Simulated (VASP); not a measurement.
Computed with PBE GGA, VASP's PBE PAW potentials (set 64) (plane waves; VASP).

VASP input:

INCAR:
```
# general
SYSTEM =Te2Mo
PREC   =Accurate
ENCUT  =300
LREAL  =F
LASPH  =T

# electronic loop
EDIFF  =1E-6
NELM   =100
ALGO   =Normal
LMAXMIX=4

# smearing
ISMEAR =0
SIGMA  =0.01

# functional
GGA    =PE

# ions
ISIF   =2

# output
LWAVE  =F
LCHARG =F
```

KPOINTS:
```
Automatic mesh
0
Gamma
5 5 1
0 0 0
```

**POSCAR**
```
Te2Mo
1
    3.5656500000     0.0000000000     0.0000000000
   -1.7828250000     3.0879430000     0.0000000000
    0.0000000000     0.0000000000    14.6477800000
Te Mo
4 2
Direct
  0.3262970000   0.6658260000   0.6267900000
  0.6634920000   0.3367430000   0.3729170000
  0.6640310000   0.3260670000   0.1247870000
  0.3439180000   0.6743840000   0.8735810000
  0.3344510000   0.6693540000   0.2493000000
  0.6678110000   0.3276260000   0.7526240000
```

POTCAR, in this order: Te Mo_sv (PBE.64 set). Program: vasp_std.

Output of the run:

### OSZICAR
```
       N       E                     dE             d eps       ncg     rms          rms(c)
DAV:   1     0.278826187234E+03    0.27883E+03   -0.21371E+04  1030   0.970E+02
DAV:   2    -0.203594152990E+02   -0.29919E+03   -0.29148E+03  1050   0.271E+02
DAV:   3    -0.368244569938E+02   -0.16465E+02   -0.16334E+02   984   0.542E+01
DAV:   4    -0.373336245269E+02   -0.50917E+00   -0.50721E+00  1078   0.928E+00
DAV:   5    -0.373476713640E+02   -0.14047E-01   -0.14040E-01  1058   0.148E+00    0.200E+01
DAV:   6    -0.366249729204E+02    0.72270E+00   -0.11606E+01   909   0.157E+01    0.901E+00
DAV:   7    -0.364605968202E+02    0.16438E+00   -0.11100E+01   881   0.129E+01    0.640E+00
DAV:   8    -0.360106230553E+02    0.44997E+00   -0.18697E+00   958   0.598E+00    0.287E+00
DAV:   9    -0.360065231219E+02    0.40999E-02   -0.34542E-01  1075   0.247E+00    0.107E+00
DAV:  10    -0.360003050883E+02    0.62180E-02   -0.47563E-02  1039   0.104E+00    0.265E-01
DAV:  11    -0.360007140075E+02   -0.40892E-03   -0.35834E-03  1204   0.300E-01    0.207E-01
DAV:  12    -0.360006666533E+02    0.47354E-04   -0.80762E-04  1093   0.139E-01    0.136E-01
DAV:  13    -0.360006372274E+02    0.29426E-04   -0.10858E-04   948   0.572E-02    0.756E-02
DAV:  14    -0.360006350366E+02    0.21908E-05   -0.45197E-05  1110   0.305E-02    0.467E-02
DAV:  15    -0.360006374024E+02   -0.23657E-05   -0.77467E-06   849   0.129E-02    0.221E-02
DAV:  16    -0.360006369657E+02    0.43661E-06   -0.39988E-06   820   0.943E-03
   1 F= -.36000637E+02 E0= -.36000637E+02  d E =-.109299E-70
```

OUTCAR:
```
------------------------ aborting loop because EDIFF is reached ----------------------------------------
  FORCE on cell =-STRESS in cart. coord.  units (eV):
  Direction    XX          YY          ZZ          XY          YZ          ZX
  --------------------------------------------------------------------------------------
  Total       -0.7374101     -0.1821631     -0.1123238      0.0208131     -0.6945617     -0.2519647
  in kB       -7.3255442     -1.8096355     -1.1158417      0.2067605     -6.8998810     -2.5030552
  external PRESSURE =      -3.4170071 kB  Pullay stress =       0.0000000 kB
  volume of cell :      161.28
      direct lattice vectors                 reciprocal lattice vectors
     3.565650000  0.000000000  0.000000000     0.280453774  0.161920087  0.000000000
    -1.782825000  3.087943000  0.000000000     0.000000000  0.323840175  0.000000000
     0.000000000  0.000000000 14.647780000     0.000000000  0.000000000  0.068269731
 POSITION                                       TOTAL-FORCE (eV/Angst)
 -----------------------------------------------------------------------------------
     -0.02359      2.05603      9.18108         0.214436     -0.091063      0.383286
      1.76543      1.03984      5.46241         0.103636     -0.007775     -0.113015
      1.78638      1.00688      1.82785        -0.020073      0.190579      0.234953
      0.02398      2.08246     12.79602        -0.051323     -0.294598      0.339341
     -0.00081      2.06693      3.65169        -0.081745     -0.182902     -0.112750
      1.79708      1.01169     11.02427        -0.164932      0.385758     -0.731815
 -----------------------------------------------------------------------------------
    total drift:                                0.000048     -0.000312      0.000399
  FREE ENERGIE OF THE ION-ELECTRON SYSTEM (eV)
  ---------------------------------------------------
  free  energy   TOTEN  =       -36.0006369657 eV

  energy  without entropy=      -36.0006369657  energy(sigma->0) =      -36.00063697
```
(Selected blocks of OUTCAR.)

At this cut-off the stress carries a Pulay error, which pulls relaxed volumes low.

The structure comes from a computed database's Te2Mo entry; how it stands against other phases isn't given here. The cell was not relaxed at this level, atoms are displaced from their ideal sites. The k-mesh is coarse (spacing up to 0.43 per Å, 2π included), so the numbers may not be converged in it.
